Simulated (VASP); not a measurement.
These are PBEsol GGA, VASP's PBE PAW potentials (set 64) (plane waves; VASP) values and carry that method's errors.

A VASP calculation is set up with these files.

**KPOINTS**
```
Automatic mesh
0
Gamma
9 9 9
0 0 0
```

### INCAR
```
ALGO  =  Normal
EDIFF  =  1E-6
EDIFFG  =  -0.02
ENCUT  =  500
GGA  =  PS
IBRION  =  2
ISIF  =  3
ISMEAR  =  1
LASPH  =  T
LCHARG  =  F
LREAL  =  F
LWAVE  =  F
NELM  =  100
NSW  =  40
PREC  =  Accurate
PSTRESS  =  200
SIGMA  =  0.1
SYSTEM  =  Mg2Si
```

POSCAR:
```
Mg2Si
1.0
  0.0000000000   3.0225020998   3.0225020998
  3.0225020998   0.0000000000   3.0225020998
  3.0225020998   3.0225020998   0.0000000000
Mg Si
2 1
Cart
  1.5112510499   1.5112510499   1.5112510499
  4.5337531497   4.5337531497   4.5337531497
  0.0000000000   0.0000000000   0.0000000000
```

POTCAR, in this order: Mg Si (PBE.64 set). Program: vasp_std.

The resulting files:

File OSZICAR:
```
       N       E                     dE             d eps       ncg     rms          rms(c)
DAV:   1     0.639581680450E+01    0.63958E+01   -0.28704E+03   560   0.714E+02
DAV:   2    -0.969972178395E+01   -0.16096E+02   -0.15177E+02   752   0.694E+01
DAV:   3    -0.100162471007E+02   -0.31653E+00   -0.31660E+00   744   0.112E+01
DAV:   4    -0.100178291652E+02   -0.15821E-02   -0.15822E-02   856   0.813E-01
DAV:   5    -0.100178328677E+02   -0.37026E-05   -0.37025E-05   752   0.291E-02    0.384E+00
DAV:   6    -0.953316420296E+01    0.48467E+00   -0.10620E+00   600   0.446E+00    0.224E+00
DAV:   7    -0.944822364753E+01    0.84941E-01   -0.40724E-01   776   0.288E+00    0.971E-01
DAV:   8    -0.944528911020E+01    0.29345E-02   -0.10013E-02   640   0.705E-01    0.197E-01
DAV:   9    -0.944519889301E+01    0.90217E-04   -0.36656E-04   840   0.106E-01    0.133E-01
DAV:  10    -0.944520651817E+01   -0.76252E-05   -0.76180E-05   712   0.490E-02    0.802E-02
DAV:  11    -0.944520446482E+01    0.20533E-05   -0.40435E-06   720   0.119E-02    0.183E-02
DAV:  12    -0.944520435068E+01    0.11414E-06   -0.33797E-07   456   0.344E-03
   1 F= -.25515541E+01 E0= -.25515330E+01  d E =-.255155E+01
       N       E                     dE             d eps       ncg     rms          rms(c)
DAV:   1    -0.858139674202E+01    0.86381E+00   -0.47836E+00   608   0.137E+01    0.204E+00
DAV:   2    -0.842636409970E+01    0.15503E+00   -0.37217E-01   576   0.328E+00    0.106E+00
DAV:   3    -0.839524369576E+01    0.31120E-01   -0.12480E-01   648   0.168E+00    0.239E-01
DAV:   4    -0.839405782838E+01    0.11859E-02   -0.23230E-03   656   0.388E-01    0.173E-01
DAV:   5    -0.839352165854E+01    0.53617E-03   -0.16001E-04   760   0.111E-01    0.622E-02
DAV:   6    -0.839351729322E+01    0.43653E-05   -0.24751E-06   744   0.115E-02    0.491E-02
DAV:   7    -0.839350854050E+01    0.87527E-05   -0.84427E-06   616   0.144E-02    0.406E-03
DAV:   8    -0.839350852750E+01    0.12995E-07   -0.13526E-07   320   0.310E-03
   2 F= -.25767090E+01 E0= -.25766753E+01  d E =-.251548E-01
       N       E                     dE             d eps       ncg     rms          rms(c)
DAV:   1    -0.905502549902E+01   -0.66152E+00   -0.99884E-01   616   0.595E+00    0.928E-01
DAV:   2    -0.902132608325E+01    0.33699E-01   -0.85111E-02   584   0.153E+00    0.487E-01
DAV:   3    -0.901498577345E+01    0.63403E-02   -0.25013E-02   656   0.744E-01    0.888E-02
DAV:   4    -0.901468577122E+01    0.30000E-03   -0.41018E-04   640   0.170E-01    0.642E-02
DAV:   5    -0.901455047498E+01    0.13530E-03   -0.27915E-05   752   0.485E-02    0.241E-02
DAV:   6    -0.901455038094E+01    0.94041E-07   -0.24799E-07   464   0.401E-03
   3 F= -.27091513E+01 E0= -.27091160E+01  d E =-.157597E+00
```

**OUTCAR**
```
------------------------ aborting loop because EDIFF is reached ----------------------------------------
  FORCE on cell =-STRESS in cart. coord.  units (eV):
  Direction    XX          YY          ZZ          XY          YZ          ZX
  --------------------------------------------------------------------------------------
  Total        6.2617622      6.2617622      6.2617622     -0.0000000     -0.0000000      0.0000000
  in kB      198.6158873    198.6158873    198.6158873     -0.0000000     -0.0000000      0.0000000
  external PRESSURE =      -1.3841127 kB  Pullay stress =     200.0000000 kB
  volume of cell :       50.51
      direct lattice vectors                 reciprocal lattice vectors
    -0.000000000  2.933961365  2.933961365    -0.170418059  0.170418059  0.170418059
     2.933961365  0.000000000  2.933961365     0.170418059 -0.170418059  0.170418059
     2.933961365  2.933961365  0.000000000     0.170418059  0.170418059 -0.170418059
  FREE ENERGIE OF THE ION-ELECTRON SYSTEM (eV)
  ---------------------------------------------------
  free  energy   TOTEN  =        -9.0145503809 eV

  energy  without entropy=       -9.0144444507  energy(sigma->0) =       -9.01451507
  enthalpy is  TOTEN    =        -2.7091512722 eV   P V=        6.3053991088

 reached required accuracy - stopping structural energy minimisation
```
(Selected blocks of OUTCAR.)

CONTCAR:
```
Mg2Si
   1.00000000000000
    -0.0000000000000000    2.9339613652358074    2.9339613652358074
     2.9339613652358074    0.0000000000000000    2.9339613652358074
     2.9339613652358074    2.9339613652358074    0.0000000000000000
  Mg              Si
     2     1
Direct
     0.2500000000000000    0.2500000000000000    0.2500000000000000
     0.7500000000000000    0.7500000000000000    0.7500000000000000
     0.0000000000000000    0.0000000000000000    0.0000000000000000
```

### OUTCAR
```
 val. band max:        5.1087961984   @ k =  -0.1111   0.1111   0.0000

 cond. band min:       5.1728601406   @ k =   0.0000   0.0000   0.0000


 Fermi energy:         5.1314284610

 k-point     1 :       0.0000    0.0000    0.0000
  band No.  band energies     occupation
      1      -5.0709      2.00000
      2       5.1729      0.36104
      3       5.1729      0.36104
      4       5.1729      0.36104
      5       8.0769      0.00000
      6       8.0769      0.00000
      7       8.0769      0.00000
      8       8.4632      0.00000

 k-point     2 :       0.1111    0.0000    0.0000
  band No.  band energies     occupation
      1      -4.9320      2.00000
      2       4.1522      2.00000
      3       5.0316      2.04983
      4       5.0316      2.04983
      5       8.0495      0.00000
      6       8.3405      0.00000
      7       8.3405      0.00000
      8       9.3669      0.00000

 k-point     3 :       0.2222    0.0000    0.0000
  band No.  band energies     occupation
      1      -4.5271      2.00000
      2       2.4607      2.00000
      3       4.7600      2.00000
      4       4.7600      2.00000
      5       7.7765      0.00000
      6       8.5381      0.00000
      7       8.5381      0.00000
      8      10.3866      0.00000

 k-point     4 :       0.3333    0.0000    0.0000
  band No.  band energies     occupation
      1      -3.9098      2.00000
      2       0.8824      2.00000
      3       4.5360      2.00000
      4       4.5360      2.00000
      5       7.5325      0.00000
      6       8.1480      0.00000
      7       8.1480      0.00000
      8      10.9765      0.00000

 k-point     5 :       0.4444    0.0000    0.0000
  band No.  band energies     occupation
      1      -3.2894      2.00000
      2      -0.2368      2.00000
      3       4.4198      2.00000
      4       4.4198      2.00000
      5       7.4046      0.00000
      6       7.8417      0.00000
      7       7.8417      0.00000
...
```

Energy and stress use the plane-wave basis of the starting cell.

The compound is Mg2Si in the antifluorite structure. This run relaxes it under an external pressure of 20 GPa. Symmetry was kept, so distortions that lower it aren't found.
